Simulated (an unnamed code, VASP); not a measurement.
# Cross-check of PbO2 between VASP and the unnamed code, part 2 of 2

One calculation is typed for both programs; each brings its own data sets. How far apart do they land? The structure shown is the end of the unnamed-code relaxation below.

VASP 6.6.1 and the unnamed code.

So far: Starting point; the unnamed code: relaxation, PBEsol.

**3. VASP: single point, PBEsol**

Level of this step: PBEsol; plane waves and PAW (Pb_d, O) (VASP).

The same cell, functional and mesh now go to VASP, with its own data sets.

Lines of VASP's logs that name or quote its potential files are left out.

The input, INCAR:

```
SYSTEM = PbO2
PREC = Accurate
ENCUT = 520
EDIFF = 1E-06
NELM = 120
ISMEAR = 0
SIGMA = 0.01
LREAL = .FALSE.
ALGO = Normal
GGA = PS
NBANDS = 19
LORBIT = 11
LWAVE = .FALSE.
LCHARG = .FALSE.
ISIF = 2
LDIPOL = .TRUE.
IDIPOL = 3
DIPOL = 0.5 0.5 0.348
LVHAR = .TRUE.
LASPH = .TRUE.
GGA_COMPAT = .FALSE.
EFERMI = MIDGAP
NELMDL = -8
KPAR = 2
```

The input, POSCAR:

```
PbO2
1.0
    3.3676639823      0.0000000000      0.0000000000
   -1.6838319912      2.9164825600      0.0000000000
    0.0000000000      0.0000000000     28.7000000000
Pb O
1 2
Direct
    0.5555555555      0.7777777778      0.3484320557
    0.8888888888      0.4444444445      0.3851374684
    0.2222222222      0.1111111111      0.3117266429
```

The input, KPOINTS:

```
Automatic mesh
0
Gamma
9 9 1
0 0 0
```

The projector-augmented-wave data sets are Pb_d and O (PBE family, release 64).

Started as:

```
mpirun -np 2 vasp_std
```

Numbers of over 12 decimals in the logs are rounded to 6 here.

Log:

```text
[banner, memory and clock lines left out]
running    2 mpi-ranks, on    1 nodes
 distrk:  each k-point on    1 cores,    2 groups
 distr:  one band on    1 cores,    1 groups

 POSCAR found type information on POSCAR PbO
 POSCAR found :  2 types and       3 ions
|                                                                             |
|               ----> ADVICE to this user running VASP <----                  |
|                                                                             |
|     You enforced a specific xc type in the INCAR file but a different       |
|     [... a line on the potential file left out ...]
|     I HOPE YOU KNOW WHAT YOU ARE DOING!                                     |
|                                                                             |

 LDA part: xc-table for (Slater+PW92), standard interpolation
 POSCAR, INCAR and KPOINTS ok, starting setup
 FFT: planning ... GRIDC
 FFT: planning ... GRID_SOFT
 FFT: planning ... GRID
 WAVECAR not read
 entering main loop
       N       E                     dE             d eps       ncg     rms          rms(c)
DAV:   1     0.266754369472E+03    0.26675E+03   -0.10700E+04   496   0.104E+03
DAV:   2     0.197544087406E+02   -0.24700E+03   -0.23629E+03   639   0.285E+02
DAV:   3    -0.178154267760E+02   -0.37570E+02   -0.36896E+02   550   0.132E+02
DAV:   4    -0.190781069415E+02   -0.12627E+01   -0.12617E+01   617   0.348E+01
DAV:   5    -0.191049718097E+02   -0.26865E-01   -0.26862E-01   591   0.452E+00
DAV:   6    -0.191060637923E+02   -0.10920E-02   -0.10920E-02   689   0.983E-01
DAV:   7    -0.191060683922E+02   -0.45999E-05   -0.45999E-05   592   0.471E-02
DAV:   8    -0.191060685147E+02   -0.12247E-06   -0.12244E-06   618   0.972E-03    0.878E+00
DAV:   9    -0.167439531285E+02    0.23621E+01   -0.11865E+01   699   0.431E+01    0.327E+00
DAV:  10    -0.167052929366E+02    0.38660E-01   -0.55437E-01   462   0.759E+00    0.193E+00
DAV:  11    -0.166850589978E+02    0.20234E-01   -0.18867E-01   562   0.448E+00    0.585E-01
DAV:  12    -0.166782088720E+02    0.68501E-02   -0.29628E-02   717   0.222E+00    0.119E-01
DAV:  13    -0.166789200918E+02   -0.71122E-03   -0.43426E-03   528   0.440E-01    0.660E-02
DAV:  14    -0.166789434257E+02   -0.23334E-04   -0.10501E-04   593   0.866E-02    0.342E-02
DAV:  15    -0.166789737887E+02   -0.30363E-04   -0.59478E-05   615   0.752E-02    0.788E-03
DAV:  16    -0.166789962077E+02   -0.22419E-04   -0.20460E-05   669   0.396E-02    0.115E-02
DAV:  17    -0.166790695350E+02   -0.73327E-04   -0.17117E-05   530   0.256E-02    0.779E-03
DAV:  18    -0.166791309911E+02   -0.61456E-04   -0.14750E-05   552   0.281E-02    0.288E-03
DAV:  19    -0.166791580089E+02   -0.27018E-04   -0.12547E-06   500   0.731E-03    0.122E-03
DAV:  20    -0.166791727187E+02   -0.14710E-04   -0.26078E-07   479   0.288E-03    0.785E-04
DAV:  21    -0.166791845477E+02   -0.11829E-04   -0.46833E-07   481   0.467E-03    0.816E-04
DAV:  22    -0.166791872240E+02   -0.26763E-05   -0.53946E-08   545   0.259E-03    0.266E-04
DAV:  23    -0.166791889009E+02   -0.16770E-05   -0.41827E-08   490   0.147E-03    0.417E-04
DAV:  24    -0.166791894954E+02   -0.59446E-06   -0.12726E-08   486   0.123E-03
   1 F= -.16679189E+02 E0= -.16679189E+02  d E =0.000000E+00
```

OUTCAR, selected parts (step 3):

```text
ion  position               nearest neighbor table
   1  0.556  0.778  0.348-   2 2.21   2 2.21   2 2.21   3 2.21   3 2.21   3 2.21
   2  0.889  0.444  0.385-   1 2.21   1 2.21   1 2.21
   3  0.222  0.111  0.312-   1 2.21   1 2.21   1 2.21

  LATTYP: Found a hexagonal cell.
 ALAT       =     3.3676639823
 C/A-ratio  =     8.5222279155

 Subroutine GETGRP returns: Found 12 space group operations
 (whereof  2 operations were pure point group operations)

The static configuration has the point symmetry C_1h.
 The point group associated with its full space group is D_3d.

 Found     12 irreducible k-points:

   k-points           NKPTS =     12   k-points in BZ     NKDIM =     12   number of bands    NBANDS=     19

   dimension x,y,z NGX =    28 NGY =   28 NGZ =  216
   dimension x,y,z NGXF=    56 NGYF=   56 NGZF=  432

   ENCUT  =  520.0 eV  38.22 Ry    6.18 a.u.   6.26  6.26 53.36*2*pi/ulx,y,z

   NELECT =      26.0000    total number of electrons

 k-points in reciprocal lattice and weights: Automatic mesh
   0.00000000  0.00000000  0.00000000       0.012
   0.11111111 -0.00000000  0.00000000       0.074
   0.22222222 -0.00000000  0.00000000       0.074
   0.33333333 -0.00000000  0.00000000       0.074
   0.44444444 -0.00000000  0.00000000       0.074
   0.11111111  0.11111111  0.00000000       0.074
   0.22222222  0.11111111  0.00000000       0.148
   0.33333333  0.11111111  0.00000000       0.148
   0.44444444  0.11111111  0.00000000       0.074
   0.22222222  0.22222222  0.00000000       0.074
   0.33333333  0.22222222  0.00000000       0.148
   0.33333333  0.33333333  0.00000000       0.025

 dipolmoment           0.000000      0.000000      0.000003 electrons x Angstroem

 average (electrostatic) potential at core
       1-101.3654       2 -79.7333       3 -79.7333

 E-fermi :  -5.6545

 k-point     1 :       0.0000    0.0000    0.0000
  band No.  band energies     occupation
    ...
      9      -7.5858      2.00000
     10      -7.5858      2.00000
     11      -6.9633      2.00000
     12      -6.6714      2.00000
     13      -6.6714      2.00000
     14      -4.9475      0.00000
     15      -1.1362      0.00000
     16       1.5724      0.00000
     17       1.6711      0.00000
     18       1.8916      0.00000
    ...

 k-point     2 :       0.1111   -0.0000    0.0000
  band No.  band energies     occupation
    ...
      9      -7.8760      2.00000
     10      -7.7619      2.00000
     11      -7.1089      2.00000
     12      -6.7186      2.00000
     13      -6.6541      2.00000
     14      -4.5133      0.00000
     15      -0.7176      0.00000
     16       1.7110      0.00000
     17       1.8944      0.00000
     18       2.0857      0.00000
    ...

 k-point     3 :       0.2222   -0.0000    0.0000
  band No.  band energies     occupation
    ...
      9      -8.6379      2.00000
     10      -8.1989      2.00000
     11      -7.3490      2.00000
     12      -6.6452      2.00000
     13      -6.6034      2.00000
     14      -3.6879      0.00000
     15       0.0577      0.00000
     16       1.8327      0.00000
     17       2.5617      0.00000
     18       2.6525      0.00000
    ...

  Total        0.1103812      0.1103812      0.0105717     -0.0000000      0.0000000     -0.0000000
  in kB        0.6273872      0.6273872      0.0600876     -0.0000000      0.0000000     -0.0000000
  external PRESSURE =       0.4382873 kB  Pullay stress =       0.0000000 kB

  energy-cutoff  :      520.00
  volume of cell :      281.88
      direct lattice vectors                 reciprocal lattice vectors
     3.367663982  0.000000000  0.000000000     0.296941739  0.171439393  0.000000000
    -1.683831991  2.916482560  0.000000000     0.000000000  0.342878786  0.000000000
     0.000000000  0.000000000 28.700000000     0.000000000  0.000000000  0.034843206

 POSITION                                       TOTAL-FORCE (eV/Angst)
 -----------------------------------------------------------------------------------
      0.56128      2.26838     10.00000        -0.000000      0.000000      0.000000
      2.24511      1.29621     11.05345         0.000000      0.000000      0.035820
      0.56128      0.32405      8.94655        -0.000000     -0.000000     -0.035820
 -----------------------------------------------------------------------------------
    total drift:                               -0.000004     -0.000002      0.000033

  FREE ENERGIE OF THE ION-ELECTRON SYSTEM (eV)
  ---------------------------------------------------
  free  energy   TOTEN  =       -16.6791894954 eV

  energy  without entropy=      -16.6791894954  energy(sigma->0) =      -16.67918950

 vacuum level on the upper side and lower side of the slab         1.804         1.804

 total charge
# of ion       s       p       d       tot
------------------------------------------
    1        1.067   0.794  10.015  11.875
    2        1.586   3.325   0.000   4.911
    3        1.586   3.325   0.000   4.911
--------------------------------------------------
tot          4.239   7.444  10.015  21.698

[... 3 further parts left out ...]
```

The run ends at a pressure of 0.04 GPa, with forces up to 0.036 eV/Å.

**4. Differences**

Known differences besides the potentials themselves: fixed occupations in the unnamed code, narrow Gaussian smearing in VASP; the unnamed code cuts the interaction across the vacuum, VASP repeats the sheet with a dipole correction (LDIPOL); the cutoff is 420 eV in the unnamed code and 520 eV in VASP; the unnamed code makes its cores anew for this functional, VASP keeps those of its PBE data sets. Total energies have different zeros and are not compared.

The two programs side by side:

```csv
quantity,unnamed code,VASP,difference
gap on the k mesh (eV),1.435,1.414,+0.021
```

The largest component of a force difference here is 36 meV/Å. A gap on the mesh is an upper bound, since the band edges may lie between its points; neither run holds spin-orbit coupling, which can move the band edges of a compound of Pb. Where the cell holds vacuum, a pressure given here is an average over it and none of the material.

**5. What came out**

| Property | Result |
| --- | --- |
| r.m.s. force difference (single point, PBEsol) | 17 meV/Å |

What this shows: The r.m.s. force difference is 17 meV/Å (single point, PBEsol), beyond the 12 meV/Å picked in this series as the mark of a large difference. What causes the difference of the single point, PBEsol pair stays open here. How closely two codes agree says nothing of how well the functional describes the real material.

[Lines on the potential files, build, host, timing and source positions are cut from VASP's logs without a mark.]

[Logs are printed without paths, hosts, clocks, repeated set-up lines and the standing remarks that a program may print on its own settings, such as how far it seeks lower states.]

[Hosts, paths, dates, database ids (printed as entryN), source tags and the programs' standing remarks are cut or masked in the printed files.]

[VASP runs that did not converge can be left out without a line of their own.]
